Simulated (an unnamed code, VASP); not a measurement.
One calculation of LaAs, two programs

Contents of POSCAR:

```
LaAs
1.0
    0.0000000000      3.1020290119      3.1020290119
    3.1020290119      0.0000000000      3.1020290119
    3.1020290119      3.1020290119      0.0000000000
La As
1 1
Direct
    0.0000000000      0.0000000000      0.0000000000
    0.5000000000      0.5000000000      0.5000000000
```

The input INCAR.step1:

```
SYSTEM = LaAs
  PREC = Accurate
  ENCUT = 520
  EDIFF = 1E-5
  ISMEAR = -1
  SIGMA = 0.02
  LREAL = .FALSE.
  LASPH = .TRUE.
  NELM = 100
  ALGO = Normal
  ISIF = 2
  LWAVE = .TRUE.
  NBANDS = 15
  GGA = PE
```

The input INCAR.step2:

```
SYSTEM = LaAs
  PREC = Accurate
  ENCUT = 520
  EDIFF = 1E-6
  ISMEAR = -1
  SIGMA = 0.02
  LREAL = .FALSE.
  LASPH = .TRUE.
  NELM = 100
  ALGO = Normal
  ISIF = 2
  LWAVE = .FALSE.
  LCHARG = .TRUE.
  GGA = PE
  LHFCALC = .TRUE.
  HFSCREEN = 0.2079
  PRECFOCK = Normal
  LELF = .TRUE.
  LVHAR = .TRUE.
  NBANDS = 15
  ISTART = 1
```

Contents of KPOINTS:

```
Automatic mesh
0
G
  4 4 4
  0 0 0
```

Input for the unnamed code:

```yaml
crystal:
  lattice:
    - [0.0, 3.1020290119, 3.1020290119]
    - [3.1020290119, 0.0, 3.1020290119]
    - [3.1020290119, 3.1020290119, 0.0]
  atoms:
    - { symbol: La, position: [0.0, 0.0, 0.0] }
    - { symbol: As, position: [0.5, 0.5, 0.5] }
kpoints:
  mp_grid: { grid: [4, 4, 4] }
hamiltonian:
  xc: hse06
scf:
  occupations: { method: fermi_dirac, width: 0.02 }
  n_extra_bands: 4
output:
  forces: true
  stress: true
  eigenvalues: true
```

The cell was built by a generator and needn't be a form met in nature.

Alike in both runs: task single point; functional HSE06; k mesh 4 × 4 × 4; occupations fermi-dirac, width 0.02 eV; no spin polarisation.

|  | VASP | unnamed code |
| --- | --- | --- |
| version | VASP 6.6.1 | unnamed code |
| potentials or method | VASP PAW PBE potentials, release 64 (La, As) | plane waves, PAW |
| plane-wave cutoff (eV) | 520 | 420 |
| valence electrons in the cell | 16 | 26 |

```tsv
	VASP	unnamed code	unnamed code less VASP
pressure (GPa)	-0.6	-0.5	+0.17
```

The two sets of potentials don't hold the same shells in valence. The unnamed code warned: «stress_exchange_threshold_loose».

Caveats: the k mesh is coarse (spacing up to 0.44 Å⁻¹), so the values aren't converged, least of all with exact exchange; the PAW data sets were made with another functional, which shifts forces and pressure a little (VASP); spin-orbit coupling is left out, which moves the levels of the heavy elements. A k mesh can miss the band edges.

Run times:

- unnamed code: 24 s of wall time on 4 threads (processor not recorded), started by `dft run input.yaml --threads 4 --pin off --max-ram 3686MiB --backend cpu --events-out ev --progress --plain --runs-dir out`.

Each time is that of a single run on a shared host, so it is rough. A time includes anything else that the run computed. The unnamed code was a development build.
